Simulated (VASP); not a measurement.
# LaTiO3 (Pm-3m) in VASP: a series of runs, part 2 of 2

VASP 6.6.1.

**4. Single point, PBEsol, collinear spin**

This run uses another cell than the first one, of 12.38 Å³/atom.

Input file INCAR:

```
SYSTEM = LaTiO3
  ALGO = Normal
  EDIFF = 1E-6
  ENCUT = 600
  GGA = PS
  GGA_COMPAT = .FALSE.
  ISIF = 2
  ISMEAR = 0
  ISPIN = 2
  LASPH = .TRUE.
  LCHARG = .FALSE.
  LMAXMIX = 6
  LORBIT = 11
  LREAL = .FALSE.
  LWAVE = .FALSE.
  MAGMOM = 0 1 0 0 0
  NBANDS = 32
  NELM = 200
  PREC = Accurate
  SIGMA = 0.05
```

Input file KPOINTS:

```
k-points
0
G
  8 8 8
  0 0 0
```

Input file POSCAR:

```
LaTiO3
1.0
    3.9556033839      0.0000000000      0.0000000000
    0.0000000000      3.9556033839      0.0000000000
    0.0000000000      0.0000000000      3.9556033839
La Ti O
1 1 3
Direct
    0.0000000000      0.0000000000      0.0000000000
    0.5000000000      0.5000000000      0.5000000000
    0.0000000000      0.5000000000      0.5000000000
    0.5000000000      0.5000000000      0.0000000000
    0.5000000000      0.0000000000      0.5000000000
```

Potentials or basis: VASP PAW PBE potentials, release 64 (La, Ti_sv, O).

Launch:

```bash
$ cat potpaw_PBE.64/La/POTCAR potpaw_PBE.64/Ti_sv/POTCAR potpaw_PBE.64/O/POTCAR > POTCAR
$ mpirun -np 1 vasp_std > vasp.out
```

OUTCAR:

```text
SYSTEM = LaTiO3
   EDIFF = 1E-6
   ENCUT = 600
   GGA = PS
   ISIF = 2
   ISMEAR = 0
   ISPIN = 2
   LASPH = .TRUE.
   LORBIT = 11
   LREAL = .FALSE.
   NELM = 200
   PREC = Accurate

 ion  position               nearest neighbor table
   1  0.000  0.000  0.000-   3 2.80   4 2.80   5 2.80   3 2.80   5 2.80   3 2.80   4 2.80   3 2.80
                             4 2.80   5 2.80   5 2.80   4 2.80
   2  0.500  0.500  0.500-   3 1.98   4 1.98   5 1.98   4 1.98   5 1.98   3 1.98
   3  0.000  0.500  0.500-   2 1.98   2 1.98   1 2.80   1 2.80   1 2.80   1 2.80
   4  0.500  0.500  0.000-   2 1.98   2 1.98   1 2.80   1 2.80   1 2.80   1 2.80
   5  0.500  0.000  0.500-   2 1.98   2 1.98   1 2.80   1 2.80   1 2.80   1 2.80

  LATTYP: Found a simple cubic cell.
 ALAT       =     3.9556033839

  Lattice vectors:

 A1 = (   3.9556033839,   0.0000000000,   0.0000000000)
 A2 = (   0.0000000000,   3.9556033839,   0.0000000000)
 A3 = (   0.0000000000,   0.0000000000,   3.9556033839)

Analysis of symmetry for initial positions (statically):
=====================================================================
 Subroutine PRICEL returns:
 Original cell was already a primitive cell.

 Routine SETGRP: Setting up the symmetry group for a
 simple cubic supercell.

 Subroutine GETGRP returns: Found 48 space group operations
 (whereof 48 operations were pure point group operations)
 out of a pool of 48 trial point group operations.

The static configuration has the point symmetry O_h .

Analysis of symmetry for dynamics (positions and initial velocities):
=====================================================================
 Subroutine PRICEL returns:
 Original cell was already a primitive cell.

 Routine SETGRP: Setting up the symmetry group for a
 simple cubic supercell.

 Subroutine GETGRP returns: Found 48 space group operations
 (whereof 48 operations were pure point group operations)
 out of a pool of 48 trial point group operations.

The dynamic configuration has the point symmetry O_h .

Analysis of structural, dynamic, and magnetic symmetry:
=====================================================================
 Subroutine PRICEL returns:
 Original cell was already a primitive cell.

 Routine SETGRP: Setting up the symmetry group for a
 simple cubic supercell.

 Subroutine GETGRP returns: Found 48 space group operations
 (whereof 48 operations were pure point group operations)
 out of a pool of 48 trial point group operations.

The overall configuration has the point symmetry O_h .

 Subroutine INISYM returns: Found 48 space group operations
 (whereof 48 operations are pure point group operations),
 and found     1 'primitive' translations

----------------------------------------------------------------------------------------

                                     Primitive cell

  volume of cell :      61.8925

  direct lattice vectors                    reciprocal lattice vectors
     3.955603384  0.000000000  0.000000000     0.252805932  0.000000000  0.000000000
     0.000000000  3.955603384  0.000000000     0.000000000  0.252805932  0.000000000
     0.000000000  0.000000000  3.955603384     0.000000000  0.000000000  0.252805932
[... 95 lines left out ...]
   NFREE  =      0    steps in history (QN), initial steepest desc. (CG)
   ISIF   =      2    stress and relaxation
   ISYM   =      2    0-nonsym 1-usesym 2-fastsym
   POTIM  = 0.5000    time-step for ionic-motion
   TEBEG  =    0.0;   TEEND  =   0.0 temperature during run
   PSTRESS=    0.0 pullay stress
   NELECT =      41.0000    total number of electrons
   NUPDOWN=      -1.0000    fix difference up-down
   EMIN   =  10.00;   EMAX   =-10.00  energy-range for DOS
   EFERMI =   0.00;   METHOD = LEGACY
   ISMEAR =     0;   SIGMA  =   0.05  broadening in eV -4-tet -1-fermi 0-gaus
   EFERMI_NEDOS =   21; number of points for ismear=-14 and -15
   IALGO  =     38    algorithm
   IMIX   =      4    mixing-type and parameters
     AMIX     =   0.40;   BMIX     =  1.00
     AMIX_MAG =   1.60;   BMIX_MAG =  1.00
  volume/ion in A,a.u.               =      12.38        83.53
  Fermi-wavevector in a.u.,A,eV,Ry     =   1.427108  2.696842 27.710115  2.036636
  Thomas-Fermi vector in A             =   2.547313
   LORBIT       =     11    0 simple, 1 ext, 2 COOP (PROOUT), +10 PAW based schemes
   GGA     = PS    functional components
   LHFCALC =     F    Hartree Fock is set to
   AEXX    =    0.0000 exact exchange contribution
   IVDW    =     0    specifies the selected vdW correction
   LEPSILON=     F    determine dielectric tensor
   LRPA    =     F    only Hartree local field effects (RPA)
 spin polarized calculation
 Gauss-broadening in eV      SIGMA  =   0.05
  energy-cutoff  :      600.00
  volume of cell :       61.89
 maximum number of plane-waves:      2103
 NGX is ok and might be reduce to    32
   NGX = 15   NGY = 15   NGZ = 15

 number of electron      40.9999976 magnetization      -0.0004948

 number of electron      40.9999976 magnetization       0.0001175

 Free energy of the ion-electron system (eV)
  ---------------------------------------------------
  ext. energy  EPLUGINS =         0.00000000
  ---------------------------------------------------
  free energy    TOTEN  =       -45.72211225 eV

  energy without entropy =      -45.71851704  energy(sigma->0) =      -45.72031465

 E-fermi :  10.4294     XC(G=0): -11.8206

 val. band max:       10.4268302711   @ k =   0.2500   0.1250   0.1250
 cond. band min:      10.4607373952   @ k =   0.2500   0.2500   0.0000
 fundamental gap:      0.0339071241
 Fermi energy:        10.4294071030

 spin component 1

 k-point     1 :       0.0000    0.0000    0.0000
  band No.  band energies     occupation
      1     -47.6317      1.00000
      2     -24.0680      1.00000
      3     -24.0680      1.00000
      4     -24.0680      1.00000
      5     -23.6202      1.00000
      6     -10.1952      1.00000
[... 829 lines left out ...]
     31      12.8736      0.00000
     32      13.6350      0.00000

 [... further k-points ...]

 spin component 2

 k-point     1 :       0.0000    0.0000    0.0000
  band No.  band energies     occupation
      1     -47.6317      1.00000
      2     -24.0680      1.00000
      3     -24.0680      1.00000
      4     -24.0680      1.00000
      5     -23.6202      1.00000
      6     -10.1951      1.00000
[... 829 lines left out ...]
     31      12.8736      0.00000
     32      13.6350      0.00000

 [... further k-points ...]

------------------------ aborting loop because EDIFF is reached ----------------------------------------

  FORCE on cell =-STRESS in cart. coord.  units (eV):
  Direction    XX          YY          ZZ          XY          YZ          ZX
  --------------------------------------------------------------------------------------
  -------------------------------------------------------------------------------------
  Total       -2.7347565     -2.7347565     -2.7347565      0.0000000     -0.0000000     -0.0000000
  in kB      -70.7931145    -70.7931145    -70.7931145      0.0000000     -0.0000000     -0.0000000
  external PRESSURE =     -70.7931145 kB  Pullay stress =       0.0000000 kB

 VOLUME and BASIS-vectors are now :
 -----------------------------------------------------------------------------
  energy-cutoff  :      600.00
  volume of cell :       61.89
      direct lattice vectors                 reciprocal lattice vectors
     3.955603384  0.000000000  0.000000000     0.252805932  0.000000000  0.000000000
     0.000000000  3.955603384  0.000000000     0.000000000  0.252805932  0.000000000
     0.000000000  0.000000000  3.955603384     0.000000000  0.000000000  0.252805932

 POSITION                                       TOTAL-FORCE (eV/Angst)
 -----------------------------------------------------------------------------------
      0.00000      0.00000      0.00000         0.000000      0.000000      0.000000
      1.97780      1.97780      1.97780         0.000000      0.000000      0.000000
      0.00000      1.97780      1.97780         0.000000      0.000000      0.000000
      1.97780      1.97780      0.00000         0.000000      0.000000      0.000000
      1.97780      0.00000      1.97780         0.000000      0.000000      0.000000
 -----------------------------------------------------------------------------------
    total drift:                                0.000000     -0.000000     -0.000000

  FREE ENERGIE OF THE ION-ELECTRON SYSTEM (eV)
  ---------------------------------------------------
  free  energy   TOTEN  =       -45.7221122524 eV

  energy  without entropy=      -45.7185170397  energy(sigma->0) =      -45.72031465

 total charge

# of ion       s       p       d       f       tot
--------------------------------------------------
    1        2.007   5.658   0.508   0.232   8.405
    2        2.211   6.282   1.929   0.000  10.422
    3        1.554   3.454   0.000   0.000   5.008
    4        1.554   3.454   0.000   0.000   5.008
    5        1.554   3.454   0.000   0.000   5.008
--------------------------------------------------
tot          8.879  22.303   2.437   0.232  33.851

 magnetization (x)

# of ion       s       p       d       f       tot
--------------------------------------------------
    1        0.000  -0.000  -0.000   0.000   0.000
    2       -0.000   0.000   0.000   0.000   0.000
    3       -0.000   0.000   0.000   0.000   0.000
    4       -0.000   0.000   0.000   0.000   0.000
    5       -0.000   0.000   0.000   0.000   0.000
--------------------------------------------------
tot          0.000   0.000   0.000   0.000   0.000
```

Run time: 3.5 min. Hardware: 1 thread of Oxide Virtual Turin-like, shared host; peak memory 0.27 GiB.

What came out:

```
Free energy                                           : -45.7221 eV
Pressure                                              : -7.1 GPa
Net moment                                            : 0.00 μB per cell
Valence electrons inside the program's atomic spheres : La 8.40; Ti 10.42; O 5.01
```

Levels at points of the mesh, in eV from the Fermi level:
Spin up:
```csv
k point,band 16,band 17,band 18,band 19,band 20,band 21,band 22,band 23,band 24,band 25
"(0.00, 0.00, 0.00)",-4.99,-4.99,-3.76,-3.76,-3.76,-0.89,-0.89,-0.89,-0.29,-0.29
"(0.50, 0.00, 0.00)",-5.97,-5.72,-5.72,-4.22,-4.22,-0.67,0.74,0.86,0.86,1.01
"(0.50, 0.50, 0.00)",-6.54,-5.09,-4.97,-4.97,-3.81,0.79,0.79,1.02,1.08,1.13
"(0.50, 0.50, 0.50)",-6.67,-6.67,-3.77,-3.77,-3.77,0.84,0.84,0.84,1.14,1.33
```
Spin down:
```tsv
k point	band 18	band 19	band 20	band 21	band 22	band 23
(0.00, 0.00, 0.00)	-3.76	-3.76	-3.76	-0.89	-0.89	-0.89
(0.50, 0.00, 0.00)	-5.72	-4.22	-4.22	-0.67	0.74	0.86
(0.50, 0.50, 0.00)	-4.97	-4.97	-3.81	0.79	0.79	1.02
(0.50, 0.50, 0.50)	-3.76	-3.76	-3.76	0.84	0.84	0.84
```

Caveat: the cell stands under tension; the PAW data sets were made with another functional, which shifts forces and pressure a little; spin-orbit coupling is left out, which moves the levels of the heavy elements; semilocal functionals often make such compounds metallic where correlation or magnetic order opens a gap, which also shifts bond lengths.

**5. The runs side by side**

```tsv
cell	cutoff (eV)	gap on the mesh (eV)	pressure (GPa)	moment (μB)
a = 3.905 Å, 5 atoms	520	none	0.2	0.00
a = 3.892 Å, 5 atoms	600	none	2.1	0.00
a = 3.956 Å, 5 atoms	600	none	-7.1	0.00
```

Alike in all rows: task single point; level PBEsol; potentials or basis VASP PAW PBE potentials, release 64 (La, Ti_sv, O); spin collinear; k mesh 8 × 8 × 8; smearing gaussian 0.05 eV.

Caveats: the PAW data sets were made with another functional, which shifts forces and pressure a little; spin-orbit coupling is left out, which moves the levels of the heavy elements; semilocal functionals often make such compounds metallic where correlation or magnetic order opens a gap, which also shifts bond lengths; the cell stands under tension (at least some runs).

Absolute energies hang on the potentials; compare differences alone.

The gap in the log of VASP goes by the Fermi energy; the results here count the filled bands.